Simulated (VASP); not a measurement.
Level of theory: PBE GGA, VASP's PBE PAW potentials (set 64) (plane waves; VASP).

The input files of a VASP run:

**POSCAR**
```
VN
1.0
  0.0000000000   2.0700000000   2.0700000000
  2.0700000000   0.0000000000   2.0700000000
  2.0700000000   2.0700000000   0.0000000000
V N
1 1
Direct
  0.0000000000   0.0000000000   0.0000000000
  0.5000000000   0.5000000000   0.5000000000
```

### INCAR
```
! general
SYSTEM   =  VN
PREC     =  Accurate
ENCUT    =  530
LREAL    =  .FALSE.   ! projection in real space or not
LASPH    =  .TRUE.

! electronic loop
EDIFF    =  1E-6   ! SCF stop (eV)
NELM     =  100
ALGO     =  Normal
LMAXMIX  =  4

! smearing
ISMEAR   =  1   ! Methfessel-Paxton
SIGMA    =  0.1

! functional
GGA      =  PE

! ions
IBRION   =  2   ! conjugate gradients
NSW      =  60   ! most ionic steps
ISIF     =  3   ! ions, shape and volume
EDIFFG   =  -0.01

! output
LWAVE    =  .FALSE.
LCHARG   =  .FALSE.
```

**KPOINTS**
```
Automatic mesh
0
Gamma
14 14 14
0 0 0
```

POTCAR, in this order: V_sv N (PBE.64 set). Program: vasp_std.

Output of the run:

OSZICAR:
```
       N       E                     dE             d eps       ncg     rms          rms(c)
DAV:   1     0.152437317009E+03    0.15244E+03   -0.10195E+04  2704   0.160E+03
DAV:   2    -0.167781390704E+02   -0.16922E+03   -0.16455E+03  2969   0.429E+02
DAV:   3    -0.245440633135E+02   -0.77659E+01   -0.76455E+01  2961   0.952E+01
DAV:   4    -0.246621634010E+02   -0.11810E+00   -0.11772E+00  3079   0.111E+01
DAV:   5    -0.246638726036E+02   -0.17092E-02   -0.17086E-02  3051   0.113E+00    0.292E+01
DAV:   6    -0.205095565272E+02    0.41543E+01   -0.33069E+01  3418   0.731E+01    0.101E+01
DAV:   7    -0.194534395505E+02    0.10561E+01   -0.88844E+00  3153   0.375E+01    0.945E+00
DAV:   8    -0.193142380470E+02    0.13920E+00   -0.83830E-01  2929   0.137E+01    0.128E+00
DAV:   9    -0.192967405435E+02    0.17498E-01   -0.50885E-02  2916   0.333E+00    0.360E-01
DAV:  10    -0.192956060456E+02    0.11345E-02   -0.49794E-03  3203   0.927E-01    0.326E-01
DAV:  11    -0.192953039186E+02    0.30213E-03   -0.23039E-03  2734   0.655E-01    0.152E-01
DAV:  12    -0.192952592583E+02    0.44660E-04   -0.32400E-04  2729   0.261E-01    0.207E-02
DAV:  13    -0.192952592946E+02   -0.36240E-07   -0.49105E-06  2779   0.346E-02
   1 F= -.19295259E+02 E0= -.19295290E+02  d E =-.192953E+02
       N       E                     dE             d eps       ncg     rms          rms(c)
DAV:   1    -0.195460552700E+02   -0.25080E+00   -0.57761E+00  2714   0.379E+01    0.631E+00
DAV:   2    -0.193552921561E+02    0.19076E+00   -0.11122E+00  2709   0.168E+01    0.187E+00
DAV:   3    -0.193008029692E+02    0.54489E-01   -0.20381E-01  3103   0.553E+00    0.983E-01
DAV:   4    -0.192922816800E+02    0.85213E-02   -0.40062E-02  2944   0.290E+00    0.435E-01
DAV:   5    -0.192920054056E+02    0.27627E-03   -0.21401E-03  2724   0.684E-01    0.134E-01
DAV:   6    -0.192918814419E+02    0.12396E-03   -0.50072E-04  2854   0.244E-01    0.312E-02
DAV:   7    -0.192918800701E+02    0.13718E-05   -0.65049E-06  2846   0.356E-02    0.183E-02
DAV:   8    -0.192918774292E+02    0.26409E-05   -0.22142E-06  2229   0.127E-02    0.368E-03
DAV:   9    -0.192918774474E+02   -0.18198E-07   -0.34978E-07  1352   0.919E-03
   2 F= -.19291877E+02 E0= -.19291946E+02  d E =0.338185E-02
       N       E                     dE             d eps       ncg     rms          rms(c)
DAV:   1    -0.193872364093E+02   -0.95359E-01   -0.19699E+00  2709   0.226E+01    0.366E+00
DAV:   2    -0.193321807167E+02    0.55056E-01   -0.47670E-01  2725   0.108E+01    0.133E+00
DAV:   3    -0.193011103463E+02    0.31070E-01   -0.88718E-02  3093   0.383E+00    0.533E-01
DAV:   4    -0.192989696487E+02    0.21407E-02   -0.13060E-02  2909   0.138E+00    0.206E-01
DAV:   5    -0.192988758760E+02    0.93773E-04   -0.82425E-04  2842   0.316E-01    0.936E-02
DAV:   6    -0.192987878075E+02    0.88068E-04   -0.39084E-04  2949   0.219E-01    0.341E-02
DAV:   7    -0.192987881041E+02   -0.29658E-06   -0.23051E-05  2734   0.669E-02    0.618E-03
DAV:   8    -0.192987885319E+02   -0.42778E-06   -0.10353E-06  1502   0.165E-02
   3 F= -.19298789E+02 E0= -.19298836E+02  d E =-.352924E-02
```

### OUTCAR
```
------------------------ aborting loop because EDIFF is reached ----------------------------------------
  FORCE on cell =-STRESS in cart. coord.  units (eV):
  Direction    XX          YY          ZZ          XY          YZ          ZX
  --------------------------------------------------------------------------------------
  Total        0.0108985      0.0108985      0.0108985      0.0000000      0.0000000      0.0000000
  in kB        0.9986138      0.9986138      0.9986138      0.0000000      0.0000000      0.0000000
  external PRESSURE =       0.9986138 kB  Pullay stress =       0.0000000 kB
  volume of cell :       17.49
      direct lattice vectors                 reciprocal lattice vectors
     0.000000000  2.060072926  2.060072926    -0.242709854  0.242709854  0.242709854
     2.060072926 -0.000000000  2.060072926     0.242709854 -0.242709854  0.242709854
     2.060072926  2.060072926 -0.000000000     0.242709854  0.242709854 -0.242709854
  FREE ENERGIE OF THE ION-ELECTRON SYSTEM (eV)
  ---------------------------------------------------
  free  energy   TOTEN  =       -19.2987885319 eV

  energy  without entropy=      -19.2989310525  energy(sigma->0) =      -19.29883604

 reached required accuracy - stopping structural energy minimisation
```
(Selected blocks of OUTCAR.)

**CONTCAR**
```
VN
   1.00000000000000
     0.0000000000000000    2.0600729255329115    2.0600729255329115
     2.0600729255329115   -0.0000000000000000    2.0600729255329115
     2.0600729255329115    2.0600729255329115   -0.0000000000000000
  V               N
     1     1
Direct
     0.0000000000000000    0.0000000000000000    0.0000000000000000
     0.5000000000000000    0.5000000000000000    0.5000000000000000
```

The compound is VN in the rock salt structure, which distorts at low temperature. This run relaxes it. Symmetry was kept, so distortions that lower it aren't found. The run is not spin-polarised, so no magnetic state was tried. VASP warned that the highest band is occupied, so more bands are needed.
